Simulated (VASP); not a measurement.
# Sn₈S₇: nudged elastic band

Sn₈S₇, defect, 15 atoms in the cell. PBE, nudged elastic band; PAW potentials Sn_d, S (PBE set).

Path: a S atom hops into a neighbouring S vacancy; Moving images: 1.

## Input

INCAR.step1:
```
SYSTEM = Sn8S7
PREC = Normal
ENCUT = 300
EDIFF = 1E-6
ISMEAR = 0
SIGMA = 0.05
LREAL = .False.
LASPH = .True.
NELM = 100
ALGO = Normal
LWAVE = .False.
LCHARG = .False.
ISYM = 0
IBRION = 2
NSW = 100
ISIF = 2
EDIFFG = -0.02
POTIM = 0.5
KPAR = 8
```

INCAR.step3, as INCAR.step1 but for:
```
- IBRION = 2
- ISIF = 2
- EDIFFG = -0.02
- POTIM = 0.5
+ IBRION = 1
+ POTIM = 0.3
+ EDIFFG = -0.05
+ SPRING = -5
+ IMAGES = 1
```

KPOINTS:
```
k-points
0
Gamma
  3 3 3
```

00/POSCAR:
```
Sn8S7
1.0
    0.0000000000      3.9870000000      4.3340000000
   11.2000000000      0.0000000000      4.3340000000
   11.2000000000      3.9870000000      0.0000000000
Sn S
8 7
Direct
    0.3762788283      0.5043605890      0.3737401691
    0.8715211564      0.0123398192      0.8783955575
    0.0039193704      0.3749556486      0.2471446724
    0.5032451878      0.8754080530      0.7467389424
    0.4800758930      0.0641852882      0.2695801618
    0.9953982195      0.6270798470      0.7541306769
    0.1670339423      0.9976919930      0.1257989268
    0.6238579861      0.5406239810      0.5831297703
    0.0702926515      0.4671016937      0.6796314358
    0.9605852580      0.0661453845      0.2862982360
    0.4634547480      0.5633913641      0.7892269394
    0.5294298297      0.4240060707      0.2208171527
    0.0355734064      0.9413866256      0.7146377706
    0.9257698296      0.5442185638      0.3171865180
    0.4328136931      0.0371550785      0.8242930704
```

01/POSCAR:
```
Sn8S7
1.0
    0.0000000000      3.9870000000      4.3340000000
   11.2000000000      0.0000000000      4.3340000000
   11.2000000000      3.9870000000      0.0000000000
Sn S
8 7
Direct
    0.3893183968      0.5058084610      0.3785440141
    0.8873970499      0.0106206073      0.8790376071
    0.0134286381      0.3804754025      0.2454319454
    0.5172544338      0.8781432383      0.7518386566
    0.4327672051      0.1235993727      0.2704352679
    1.0122703522      0.6471882510      0.7390563380
    0.2059638337      0.9893571663      0.1451368101
    0.6373047886      0.5100796779      0.6164864552
    0.0877915631      0.4561823340      0.6961807958
    0.7924171916      0.0125471161      0.2259975121
    0.4756272213      0.5778202771      0.7831820961
    0.5502399216      0.4297774131      0.2203377522
    0.0468776566      0.9395760466      0.7156764731
    0.9475130871      0.5421529832      0.3166380300
    0.4430786604      0.0367216530      0.8267702462
```

02/POSCAR:
```
Sn8S7
1.0
    0.0000000000      3.9870000000      4.3340000000
   11.2000000000      0.0000000000      4.3340000000
   11.2000000000      3.9870000000      0.0000000000
Sn S
8 7
Direct
    0.4012099854      0.5100345741      0.3815464524
    0.9020206395      0.0094263721      0.8821369906
    0.0388852894      0.3785334678      0.2442800884
    0.5309114833      0.8826276204      0.7526993803
    0.5675001130      0.1309950772      0.2588028448
    1.0242181908      0.6740087651      0.7158044581
    0.0913035683      0.9876448810      0.1918247713
    0.6532853829      0.5020588400      0.6299337365
    0.0925899218      0.4677337819      0.6931534372
    0.5901966854     -0.0297684581      0.1905895872
    0.4935167919      0.5769069625      0.7897008709
    0.5709975299      0.4319304619      0.2201217409
    0.0634454632      0.9397192170      0.7123166366
    0.9683152258      0.5422519126      0.3151319592
    0.4508537295      0.0359465245      0.8327070458
```

POSCAR.step1:
```
Sn8S7
1.0
    0.0000000000      3.9870000000      4.3340000000
   11.2000000000      0.0000000000      4.3340000000
   11.2000000000      3.9870000000      0.0000000000
Sn S
8 7
Direct
    0.3748000000      0.5054000000      0.3752000000
    0.8748000000      0.0054000000      0.8752000000
    0.0054000000      0.3748000000      0.2446000000
    0.5054000000      0.8748000000      0.7446000000
    0.4946000000      0.1252000000      0.2554000000
    0.9946000000      0.6252000000      0.7554000000
    0.1252000000      0.9946000000      0.1248000000
    0.6252000000      0.4946000000      0.6248000000
    0.0607500000      0.4599500000      0.6892500000
    0.9599500000      0.0607500000      0.2900500000
    0.4599500000      0.5607500000      0.7900500000
    0.5400500000      0.4392500000      0.2099500000
    0.0400500000      0.9392500000      0.7099500000
    0.9392500000      0.5400500000      0.3107500000
    0.4392500000      0.0400500000      0.8107500000
```

POSCAR.step2:
```
Sn8S7
1.0
    0.0000000000      3.9870000000      4.3340000000
   11.2000000000      0.0000000000      4.3340000000
   11.2000000000      3.9870000000      0.0000000000
Sn S
8 7
Direct
    0.3748000000      0.5054000000      0.3752000000
    0.8748000000      0.0054000000      0.8752000000
    0.0054000000      0.3748000000      0.2446000000
    0.5054000000      0.8748000000      0.7446000000
    0.4946000000      0.1252000000      0.2554000000
    0.9946000000      0.6252000000      0.7554000000
    0.1252000000      0.9946000000      0.1248000000
    0.6252000000      0.4946000000      0.6248000000
    0.0607500000      0.4599500000      0.6892500000
    1.5607500000     -0.0400500000      0.1892500000
    0.4599500000      0.5607500000      0.7900500000
    0.5400500000      0.4392500000      0.2099500000
    0.0400500000      0.9392500000      0.7099500000
    0.9392500000      0.5400500000      0.3107500000
    0.4392500000      0.0400500000      0.8107500000
```

Commands (each step's output is kept before the next begins):
```
cat potpaw_PBE.64/Sn_d/POTCAR potpaw_PBE.64/S/POTCAR > POTCAR
cp INCAR.step1 INCAR
cp POSCAR.step1 POSCAR
mpirun -np 8 vasp_std > vasp.out
cp POSCAR.step2 POSCAR
mpirun -np 8 vasp_std > vasp.out
# 00 and 02 hold the relaxed ends, the second shifted as a whole so that the mean position stays; the images between are interpolated (pair-distance (IDPP))
cp INCAR.step3 INCAR
mpirun -np 8 vasp_std > vasp.out
```

## Result

- Barrier (eV): 0.426
- Barrier of the reverse step (eV): 0.426
- Energy of the second end over the first (eV): 0.000
- Top of the path (share of its length): 0.43
- Length of the path (Å): 4.63
- Steps of the band: 25
- Ionic steps, all stages: 62
- Electronic steps, all stages: 505

Energy along the relaxed band:

| Image | Distance along the path (Å) | Energy above the first end (eV) | Slope along the path (eV/Å) | Largest force across the path (eV/Å) |
|---|---|---|---|---|
| 0 | 0.000 | 0.000 | relaxed end |  |
| 1 | 2.316 | 0.385 | -0.256 | 0.037 |
| 2 | 4.632 | 0.000 | relaxed end |  |

The cell is SnS (16 atoms) with one S atom missing.

No image sits on the top: the highest one reads 0.385 eV, and the cubic through energies and slopes puts the barrier at 0.426 eV.

The two ends have the same energy within 0.01 eV.

Limits: the run has no spin polarisation, which an open-shell defect would need; the cell holds 15 atoms, so the vacancy or interstitial meets its own images and the barrier isn't that of a lone defect; a single image in the middle can't show two humps with a dip between them, and says nothing of the springs.

VASP 6.6.1 took 1731 s on 8 cores (Intel Xeon Platinum 8375C @ 2.90GHz (Ice Lake)), a shared host.
